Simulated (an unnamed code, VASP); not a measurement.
TiSe in VASP and in the unnamed code

The input INCAR:

```
ALGO     = Normal         # electronic algorithm
EDIFF    = 1E-7           # SCF threshold, eV
ENCUT    = 520            # plane-wave cutoff, eV
GGA      = PS             # functional
ISIF     = 2              # what is computed and relaxed
ISMEAR   = -1             # smearing method
LASPH    = True           # aspherical terms in the spheres
LCHARG   = True           # write CHGCAR
LELF     = True           # ELF
LREAL    = False          # projectors in reciprocal space
LVHAR    = True         
LWAVE    = False          # write WAVECAR
NBANDS   = 26             # bands
NELM     = 60             # most SCF steps
PREC     = Accurate       # precision mode
SIGMA    = 0.05           # smearing width, eV
```

File KPOINTS:

```
k-points
0
Gamma
  9 9 5
```

File POSCAR:

```
TiSe
1.0
    3.5590000000      0.0000000000      0.0000000000
   -1.7795000000      3.0821844121      0.0000000000
    0.0000000000      0.0000000000      6.2200000000
Se Ti
2 2
Direct
    0.6565190000      0.3386410000      0.7469980000
    0.3336700000      0.6599050000      0.2480840000
   -0.0009850000     -0.0047120000      0.5036160000
   -0.0126920000      0.0060950000     -0.0012750000
```

File input.yaml:

```yaml
crystal:
  lattice:
    - [3.559, 0.0, 0.0]
    - [-1.7795, 3.0821844121, 0.0]
    - [0.0, 0.0, 6.22]
  atoms:
    - { symbol: Se, position: [0.656519, 0.338641, 0.746998] }
    - { symbol: Se, position: [0.33367, 0.659905, 0.248084] }
    - { symbol: Ti, position: [-0.000985, -0.004712, 0.503616] }
    - { symbol: Ti, position: [-0.012692, 0.006095, -0.001275] }
hamiltonian:
  xc: pbesol
  pseudopotentials: { kind: paw }
kpoints:
  mp_grid: { grid: [9, 9, 5] }
scf:
  occupations: { method: fermi_dirac, width: 0.05 }
output:
  forces: true
  stress: true
  eigenvalues: true
```

Change from the starting cell: atoms moved at random, drawn with an rms of 0.05 Å.

Alike in both runs: task single point; functional PBEsol; k mesh 9 × 9 × 5; occupations fermi-dirac, width 0.05 eV; no spin polarisation.

|  | VASP | unnamed code |
| --- | --- | --- |
| version | VASP 6.6.1 | unnamed code |
| potentials or method | VASP PAW PBE potentials, release 64 (Se, Ti_sv) | unnamed-code PAW |
| plane-wave cutoff (eV) | 520 | 420 |
| valence electrons in the cell | 36 | 56 |

The unnamed code gave:

```
gap on the k mesh at the Fermi level (eV)       : none
pressure (GPa)                                  : -0.4
largest component of the traceless stress (GPa) : 6.64
rms of the force components (eV/Å)              : 0.226
```

Task: Which values does VASP return?

Result: gap on the k mesh at the Fermi level (eV): none; pressure (GPa): -0.2; largest component of the traceless stress (GPa): 6.65; rms of the force components (eV/Å): 0.228.

Atom by atom the forces differ by 0.002 eV/Å (rms over components). A gap of «none» marks a metal or a gap that the smearing closes. The two sets of potentials don't hold the same shells in valence.

Caveats: the PAW data sets were made with another functional, which shifts forces and pressure a little (VASP); the PAW data sets come from PBE, with cores solved anew for the run's functional, which leaves a small shift of forces and pressure (unnamed code).

Time and hardware:

|  | VASP | unnamed code |
| --- | --- | --- |
| wall time | not given | 36 s |
| run on | 1 core | 1 thread |
| processor | Intel Xeon Platinum 8559C (Emerald Rapids) | Intel Xeon at 2.3 GHz |
| launch command | `mpirun -np 1 vasp_std > vasp.out` | `dft run input.yaml --threads 1 --pin off --max-ram 3584MiB --backend cpu --events-out ev --progress --plain --runs-dir out` |

Each time is that of a single run on a shared host, so it is rough. A time includes anything else that the run computed. The unnamed code was a development build.
